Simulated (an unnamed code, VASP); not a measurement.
**Mo29S10 (MoS2 on Mo(110)): VASP beside the unnamed code**

Wanted: the spread between two codes on one cell, functional and k mesh. The cell is taken from a series of runs on this material, whose earlier steps may have relaxed, scaled, displaced or heated it; both programs get it as it stands.

Calculated with the unnamed code; plane waves, with VASP 6.6.1 beside it; PBE with D3(BJ).

### 1. The starting structure

The cell holds 39 atoms: 29 Mo and 10 S. Cell: a = 5.508 Å, b = 8.413 Å, c = 27.183 Å, α = 90.0°, β = 90.0°, γ = 70.9°. 1 layer(s) of MoS2 at its own lattice constant on a slab of Mo(110) strained in the plane by up to 2.7 % to a common cell of 44 A^2; gaps of 2.35 A as starting values, lowest layers held; (so at first; earlier steps may have moved the atoms), displaced by a Gaussian of 0.01 A. Lattice constants are starting values near those of PBE. Vacuum lies along c.

### 2. The unnamed code: single point, PBE with D3(BJ)

The unnamed code runs on its default PAW (the set named soft_2) files.

With cell and atoms fixed, the geometry can't cause a difference; cores, projectors, grids and the points listed under the comparison can.

File input.yaml:

```yaml
crystal:
  lattice:
    - [5.50792, 0.0, 0.0]
    - [2.75396, 7.95, 0.0]
    - [0.0, 0.0, 27.18337]
  atoms:
    - { symbol: Mo, position: [0.83667, 0.6659, 0.27571] }
    - { symbol: Mo, position: [0.74751, 0.50109, 0.35726] }
    - { symbol: Mo, position: [0.8288, 0.66435, 0.43802] }
    - { symbol: Mo, position: [0.75224, 0.49751, 0.51741] }
    - { symbol: Mo, position: [0.33299, 0.66618, 0.27632] }
    - { symbol: Mo, position: [0.24811, 0.49978, 0.35778] }
    - { symbol: Mo, position: [0.33361, 0.66787, 0.43857] }
    - { symbol: Mo, position: [0.24841, 0.50046, 0.5167] }
    - { symbol: Mo, position: [0.66873, 0.33247, 0.27586] }
    - { symbol: Mo, position: [0.5818, 0.16633, 0.3583] }
    - { symbol: Mo, position: [0.66586, 0.33558, 0.43719] }
    - { symbol: Mo, position: [0.58661, 0.17352, 0.51325] }
    - { symbol: Mo, position: [0.16449, 0.33363, 0.27651] }
    - { symbol: Mo, position: [0.0848, 0.16643, 0.35778] }
    - { symbol: Mo, position: [0.16433, 0.33559, 0.4374] }
    - { symbol: Mo, position: [0.08416, 0.16164, 0.51385] }
    - { symbol: Mo, position: [0.49983, 0.00078, 0.27601] }
    - { symbol: Mo, position: [0.41675, 0.8319, 0.35797] }
    - { symbol: Mo, position: [0.49812, 0.99896, 0.43727] }
    - { symbol: Mo, position: [0.41429, 0.8338, 0.51956] }
    - { symbol: Mo, position: [0.99784, 0.00158, 0.27609] }
    - { symbol: Mo, position: [0.91582, 0.83395, 0.35808] }
    - { symbol: Mo, position: [0.00194, 0.99995, 0.43691] }
    - { symbol: Mo, position: [0.90609, 0.83446, 0.51241] }
    - { symbol: Mo, position: [0.7017, 0.42287, 0.69089] }
    - { symbol: S, position: [0.43544, 0.62584, 0.74619] }
    - { symbol: S, position: [0.44369, 0.61599, 0.62512] }
    - { symbol: Mo, position: [0.29777, 0.22648, 0.69301] }
    - { symbol: S, position: [0.03052, 0.42828, 0.74834] }
    - { symbol: S, position: [0.03969, 0.4231, 0.63044] }
    - { symbol: Mo, position: [0.90257, 0.02425, 0.69381] }
    - { symbol: S, position: [0.63274, 0.22789, 0.74986] }
    - { symbol: S, position: [0.63247, 0.21783, 0.636] }
    - { symbol: Mo, position: [0.49927, 0.82482, 0.68874] }
    - { symbol: S, position: [0.24271, 0.02067, 0.74871] }
    - { symbol: S, position: [0.21894, 0.03508, 0.63178] }
    - { symbol: Mo, position: [0.10297, 0.62465, 0.6906] }
    - { symbol: S, position: [0.82974, 0.81935, 0.74799] }
    - { symbol: S, position: [0.84188, 0.82921, 0.63507] }
kpoints:
  mp_grid: { grid: [4, 3, 1] }
hamiltonian:
  xc: pbe
  dispersion: d3bj
scf:
  occupations: { method: fermi_dirac, width: 0.1 }
output:
  forces: true
  eigenvalues: true
```

Run with:

```bash
dft run input.yaml --threads 6 --pin off --max-ram 76800MiB --backend cuda --events-out ev --progress --plain --runs-dir out
```

Numbers of over 12 decimals in the logs are rounded to 6 here.

The program printed:

```text
Engine: dft, x86_64-unknown-linux-gnu
Pseudopotentials: kind: paw
Pseudopotential: Mo, paw, valence charge 14, recommended cutoff 420 eV (normal), Mo.paw
Pseudopotential: S, paw, valence charge 6, recommended cutoff 420 eV (normal), S.paw
Functional definition: PBE
  parameter kappa = 0.804
  parameter beta = 0.066725
  exchange = pbe_x(kappa = kappa, mu = beta*pi^2/3)
  correlation = pbe_c(beta = beta)
concurrent solve slots: 4 of 6 are kept, ahead of what memory takes: no pass of the eigensolver takes more rounds on 4
device memory: the entry about to start is reckoned to put 15.7 GiB on a device that reports 78.6 GiB free
GPU FFT provider: cuFFT
GPU libraries: cuBLAS 13.8.2, cuFFT 12.4.0, cuSOLVER 12.3.4
Crystal: 39 atoms, lattice volume = 1190.304 Å³
Basis set: ecut = 420 eV, 23257 PW (Γ), exchange–correlation on 80×120×384 points (8 copies of the dense FFT grid, shifted against one another)
Bands: 280, of which v1, the nominal top of the filled ones, is band 233 counted from 1 (232 counted from 0)
Symmetry: 1 space group operations
Space group: P1 (ITA 1), of the structure as read, at distance tolerance 1.1e-4 Å
k-points: 7 of 12 (time reversal used)
Non-local potential: Mo, projectors of the file, l = 0: 3, l = 1: 2, l = 2: 2, l = 3: 1
Non-local potential: S, projectors of the file, l = 0: 2, l = 1: 2, l = 2: 2
PAW form: soft (Blöchl's): semilocal exchange-correlation on the pseudo side does not see the compensation charge
PAW one-centre angular grid: Mo, 590 points (default); XC on 64 Gauss nodes
PAW one-centre angular grid: S, 110 points (default); XC on 64 Gauss nodes
Initial density: superposition of atomic densities (neutral atoms: chi_scale 0, normalization atom), corrected by the library's trained network
Initial wavefunctions: pseudopotential atomic-orbital guess
GPU buffer pool allocated for 460800 grid points (all kernels)
GPU transforms: local potential and band sums: pruned to the plane-wave sphere, on 40×60×192
Functional: x = pbe(κ = 0.804, μ = 0.219515), c = pbe(β = 0.066725)
SCF iter   1: F=—  HF=-152762.290354 eV  |F-HF|=—  |Δ(HF+E_count)|=         —  Δρ=5.21e-3  dr2=1.79e0  ethr=1.77e-3  ⟨swp⟩=8.1  Hψ=8242  notcnv=0
preconditioner: auto → LDOS  [metal: Δε(μ)=0.016 eV  Ē_g=5.153 eV  σ=0.100 eV  W_gap=0.04  n_scr=246 (ndim 8)  ℏωp=16.5 eV  f_vac=0.404  D(μ)=24.77/eV (n_scr^D=152)  β→1.0]
SCF iter   2: F=—  HF=-152762.286597 eV  |F-HF|=—  |Δ(HF+E_count)|=   3.76e-3  Δρ=2.41e-3  dr2=3.91e-1  ethr=3.84e-4  ⟨swp⟩=2.3  Hψ=3194  notcnv=0
SCF iter   3: F=—  HF=-152762.263851 eV  |F-HF|=—  |Δ(HF+E_count)|=   2.27e-2  Δρ=8.12e-4  dr2=3.31e-2  ethr=8.38e-5  ⟨swp⟩=2.0  Hψ=2757  notcnv=0
SCF iter   4: F=—  HF=-152762.261682 eV  |F-HF|=—  |Δ(HF+E_count)|=   2.17e-3  Δρ=3.20e-4  dr2=4.38e-3  ethr=7.10e-6  ⟨swp⟩=3.0  Hψ=2986  notcnv=0
SCF iter   5: F=—  HF=-152762.258989 eV  |F-HF|=—  |Δ(HF+E_count)|=   2.69e-3  Δρ=1.11e-4  dr2=4.48e-4  ethr=9.40e-7  ⟨swp⟩=2.7  Hψ=3170  notcnv=0
SCF iter   6: F=—  HF=-152762.258972 eV  |F-HF|=—  |Δ(HF+E_count)|=   1.71e-5  Δρ=4.92e-5  dr2=8.97e-5  ethr=9.62e-8  ⟨swp⟩=2.4  Hψ=2984  notcnv=0
SCF iter   7: F=—  HF=-152762.260341 eV  |F-HF|=—  |Δ(HF+E_count)|=   1.37e-3  Δρ=2.63e-5  dr2=2.60e-5  ethr=1.92e-8  ⟨swp⟩=2.3  Hψ=2897  notcnv=0
SCF iter   8: F=—  HF=-152762.260343 eV  |F-HF|=—  |Δ(HF+E_count)|=   1.92e-6  Δρ=1.14e-5  dr2=6.18e-6  ethr=5.58e-9  ⟨swp⟩=2.4  Hψ=2828  notcnv=0
SCF iter   9: F=—  HF=-152762.260344 eV  |F-HF|=—  |Δ(HF+E_count)|=   1.17e-6  Δρ=6.35e-6  dr2=2.41e-6  ethr=1.33e-9  ⟨swp⟩=2.3  Hψ=2771  notcnv=0
SCF iter  10: F=—  HF=-152762.260344 eV  |F-HF|=—  |Δ(HF+E_count)|=   1.59e-7  Δρ=3.04e-6  dr2=3.85e-7  ethr=5.18e-10  ⟨swp⟩=2.0  Hψ=2700  notcnv=0
SCF iter  11: F=-152762.260344 eV  HF=-152762.260344 eV  |F-HF|=3.41e-8  |Δ(HF+E_count)|=   2.37e-8  Δρ=1.64e-6  dr2=4.59e-8  ethr=2.15e-11  ⟨swp⟩=10.4  Hψ=7743  notcnv=0
SCF 1 converged in 11 iterations: F = -152762.260344 eV  dr2 = 4.59e-8
  greatest PAW one-centre occupation: 0.998 electrons in one spin orbital (limit 2), on the Mo atom at site 23 (counted from 0), in its partial waves of l = 0
SCF converged after 11 iterations
Free energy (F): -152762.260344 eV
Harris-Foulkes:  -152762.260344 eV  (|F-HF|=3.41e-8)
Internal energy: -152761.453212 eV  (E = F + TS)
E sigma→0 (E₀):  -152761.856778 eV
Entropy (-TS):   -0.807132 eV (-20.696 meV/atom)
Fermi energy:    7.192605 eV
--- Per-component energies (eV) ---
  E_band       = -7278.539614
  E_kinetic    = 13805.676468
  E_local      = -486302.454651  (includes V_loc(G=0)·N_el)
  E_nonlocal   = 4433.302494
  E_hartree    = 236243.513935
  E_xc         = -6266.097777
  E_vxc        = -7480.316130  (∫ρ·V_xc dr)
  E_paw        = -98837.976744  (= ΣΔE_a)
  E_vpaw       = -4221.671534  (= ΣTr[D̂ρ^β])
  E_aug_tail   = 0.001241  (compensation charges beyond the density's cutoff)
  E_ewald      = 184181.596037
[...]
k-point 1: bands = [... 229 lower, 7.3469, 7.3977, 7.4292, 7.4815, 7.5911, 7.6610, 7.6701, 7.7116, ... 43 higher]
  k-point 2: bands = [... 229 lower, 6.7336, 7.0025, 7.0403, 7.1395, 7.1704, 7.2874, 7.3757, 7.4000, ... 43 higher]
  k-point 6: bands = [... 229 lower, 6.5665, 6.5949, 6.6033, 6.6917, 6.7719, 6.8716, 7.0400, 7.0916, ... 43 higher]
```

The job ended after 3.5 s (1 × NVIDIA H100 80GB HBM3 with 6 threads of AMD EPYC 7R13 (Zen 3), shared host; peak memory 1.3 GiB).

### 3. VASP: single point, PBE with D3(BJ)

The same cell, functional, mesh and smearing now go to VASP, with its own data sets.

Lines of VASP's logs that name or quote its potential files are left out.

File INCAR:

```
SYSTEM = Mo29S10
PREC = Accurate
ENCUT = 400
EDIFF = 1E-06
NELM = 120
ISMEAR = -1
SIGMA = 0.1
LREAL = Auto
ALGO = Normal
GGA = PE
IVDW = 12
NBANDS = 272
LASPH = .TRUE.
LORBIT = 11
LWAVE = .FALSE.
LCHARG = .FALSE.
ISIF = 2
GGA_COMPAT = .FALSE.
KPAR = 4
```

File POSCAR:

```
Mo29S10
1.0
    5.5079200000      0.0000000000      0.0000000000
    2.7539600000      7.9500000000      0.0000000000
    0.0000000000      0.0000000000     27.1833700000
Mo S
29 10
Direct
    0.8366700000      0.6659000000      0.2757100000
    0.7475100000      0.5010900000      0.3572600000
    0.8288000000      0.6643500000      0.4380200000
    0.7522400000      0.4975100000      0.5174100000
    0.3329900000      0.6661800000      0.2763200000
    0.2481100000      0.4997800000      0.3577800000
    0.3336100000      0.6678700000      0.4385700000
    0.2484100000      0.5004600000      0.5167000000
    0.6687300000      0.3324700000      0.2758600000
    0.5818000000      0.1663300000      0.3583000000
    0.6658600000      0.3355800000      0.4371900000
    0.5866100000      0.1735200000      0.5132500000
    0.1644900000      0.3336300000      0.2765100000
    0.0848000000      0.1664300000      0.3577800000
    0.1643300000      0.3355900000      0.4374000000
    0.0841600000      0.1616400000      0.5138500000
    0.4998300000      0.0007800000      0.2760100000
    0.4167500000      0.8319000000      0.3579700000
    0.4981200000      0.9989600000      0.4372700000
    0.4142900000      0.8338000000      0.5195600000
    0.9978400000      0.0015800000      0.2760900000
    0.9158200000      0.8339500000      0.3580800000
    0.0019400000      0.9999500000      0.4369100000
    0.9060900000      0.8344600000      0.5124100000
    0.7017000000      0.4228700000      0.6908900000
    0.2977700000      0.2264800000      0.6930100000
    0.9025700000      0.0242500000      0.6938100000
    0.4992700000      0.8248200000      0.6887400000
    0.1029700000      0.6246500000      0.6906000000
    0.4354400000      0.6258400000      0.7461900000
    0.4436900000      0.6159900000      0.6251200000
    0.0305200000      0.4282800000      0.7483400000
    0.0396900000      0.4231000000      0.6304400000
    0.6327400000      0.2278900000      0.7498600000
    0.6324700000      0.2178300000      0.6360000000
    0.2427100000      0.0206700000      0.7487100000
    0.2189400000      0.0350800000      0.6317800000
    0.8297400000      0.8193500000      0.7479900000
    0.8418800000      0.8292100000      0.6350700000
```

File KPOINTS:

```
Automatic mesh
0
Gamma
4 3 1
0 0 0
```

The projector-augmented-wave data sets are Mo_sv and S (PBE family, release 64).

Run with:

```bash
mpirun -np 4 vasp_std
```

The program printed:

```text
[banner, memory and clock lines left out]
running    4 mpi-ranks, on    1 nodes
[...]
LDA part: xc-table for (Slater+PW92), standard interpolation
|                                                                             |
|           W    W    AA    RRRRR   N    N  II  N    N   GGGG   !!!           |
|           W    W   A  A   R    R  NN   N  II  NN   N  G    G  !!!           |
|           W    W  A    A  R    R  N N  N  II  N N  N  G       !!!           |
|           W WW W  AAAAAA  RRRRR   N  N N  II  N  N N  G  GGG   !            |
|           WW  WW  A    A  R   R   N   NN  II  N   NN  G    G                |
|           W    W  A    A  R    R  N    N  II  N    N   GGGG   !!!           |
|                                                                             |
|     Your reciprocal lattice and k-lattice belong to different lattice       |
|     classes:                                                                |
|                                                                             |
|        The reciprocal lattice is base centered orthorhombic,                |
|        whereas your k-lattice is simple monoclinic.                         |
|                                                                             |
|     Results are often still useful ...                                      |
|                                                                             |

 POSCAR, INCAR and KPOINTS ok, starting setup
[...]
entering main loop
       N       E                     dE             d eps       ncg     rms          rms(c)
DAV:   1     0.446818950861E+04    0.44682E+04   -0.26017E+05  4776   0.132E+03
DAV:   2    -0.124225759922E+03   -0.45924E+04   -0.44754E+04  4312   0.429E+02
DAV:   3    -0.372683497469E+03   -0.24846E+03   -0.23926E+03  5320   0.794E+01
DAV:   4    -0.383464182190E+03   -0.10781E+02   -0.10455E+02  4808   0.131E+01
[...]
DAV:  41    -0.356459365355E+03   -0.29564E-05   -0.59706E-08  2288   0.529E-04    0.339E-04
DAV:  42    -0.356459366627E+03   -0.12724E-05   -0.32231E-08  2240   0.327E-04    0.207E-04
DAV:  43    -0.356459367411E+03   -0.78301E-06   -0.21880E-08  2224   0.230E-04
   1 F= -.37547029E+03 E0= -.37506698E+03  d E =-.806622E+00
```

From OUTCAR (step 3):

```text
 Edisp (eV)  -19.01093

  Total     -49.50196   -62.21327   -32.64897    -3.69884    -0.06920     0.37392
  in kB     -66.63079   -83.74051   -43.94627    -4.97872    -0.09314     0.50331
  external pressure =      -64.77 kB  Pullay stress =        0.00 kB

 POSITION                                       TOTAL-FORCE (eV/Angst)
 -----------------------------------------------------------------------------------
      6.44217      5.29391      7.49473        -0.088390      0.052696      0.991920
      5.49721      3.98367      9.71153         0.056601     -0.101059     -0.852555
      6.39456      5.28158     11.90686         0.113253      0.244515      0.261992
      5.51340      3.95520     14.06495        -0.009838      0.274683     -0.146277
      3.66872      5.29613      7.51131        -0.012989      0.033850      0.830720
      2.74294      3.97325      9.72567         0.038257      0.125654     -0.908571
      3.67678      5.30957     11.92181        -0.045046     -0.137632      0.437072
      2.74647      3.97866     14.04565        -0.018388     -0.064494     -0.076119
      4.59892      2.64314      7.49880        -0.033606      0.057621      0.958712
      3.66257      1.32232      9.73980         0.096753      0.015734     -1.191365
      4.59168      2.66786     11.88430        -0.056175     -0.111023      0.357703
      3.70887      1.37948     13.95186        -0.241767     -0.215699      0.733388
      1.82480      2.65236      7.51647         0.053608     -0.020060      0.775425
      0.92541      1.32312      9.72567        -0.171542      0.078138     -1.023041
[...]
-----------------------------------------------------------------------------------
    total drift:                                0.000366     -0.000814      0.001456

  FREE ENERGIE OF THE ION-ELECTRON SYSTEM (eV)
  ---------------------------------------------------
  free  energy   TOTEN  =      -375.4702944872 eV

  energy  without entropy=     -374.6636720585  energy(sigma->0) =     -375.06698327

[... 2 further parts left out ...]
[key lines of the parts left out:]
E-fermi :   3.7476
```

This run has no spin polarisation, so a moment on Mo, if there is one, isn't seen.

### 4. Comparison

Known differences besides the potentials themselves: the cutoff is 420 eV in the unnamed code and 400 eV in VASP (PREC = Accurate, projectors in real space). Total energies have different zeros and are not compared.

Forces on 10 of the 39 atoms, those with the largest forces and the largest differences (eV/Å; atoms numbered as in POSCAR):

```tsv
atom	unnamed code x, y, z	VASP x, y, z
Mo10	0.095, 0.015, -1.182	0.097, 0.016, -1.191
Mo12	-0.237, -0.212, 0.709	-0.242, -0.216, 0.733
Mo16	0.190, 0.141, 0.475	0.194, 0.145, 0.498
Mo18	0.027, 0.093, -1.047	0.027, 0.094, -1.055
Mo22	-0.002, -0.155, -1.052	-0.003, -0.156, -1.060
Mo24	0.172, -0.110, 0.997	0.177, -0.109, 1.020
Mo25	0.146, 0.265, -1.088	0.145, 0.263, -1.080
Mo26	-0.071, -0.098, -1.071	-0.069, -0.099, -1.066
Mo29	0.131, -0.314, -1.055	0.130, -0.312, -1.049
S31	-0.074, 0.342, 1.180	-0.075, 0.342, 1.189
```

The forces differ by 7.8 meV/Å r.m.s., which is 1.8 % of the r.m.s. force of 0.445 eV/Å (both taken over all components). Where the cell holds vacuum, a pressure given here is an average over it and none of the material.

### 5. Summary of results

```yaml
r_m_s_force_difference_single_point_pbe_with_d3_bj: 1.8 % of the r.m.s. force
```

**Reading.** The r.m.s. force difference is 1.8 % of the r.m.s. force (single point, PBE with D3(BJ)), within the 3 % picked in this series as the mark of a large difference. Such differences can come from data sets, numerical settings and the points named under the comparisons, not from the functional's error against experiment.

[Lines on the potential files, build, host, timing and source positions are cut from VASP's logs without a mark.]

[Logs are printed without paths, hosts, clocks, repeated set-up lines and the standing remarks that a program may print on its own settings, such as how far it seeks lower states.]

[Hosts, paths, dates, database ids (printed as entryN), source tags and the programs' standing remarks are cut or masked in the printed files.]

[VASP runs that did not converge can be left out without a line of their own.]
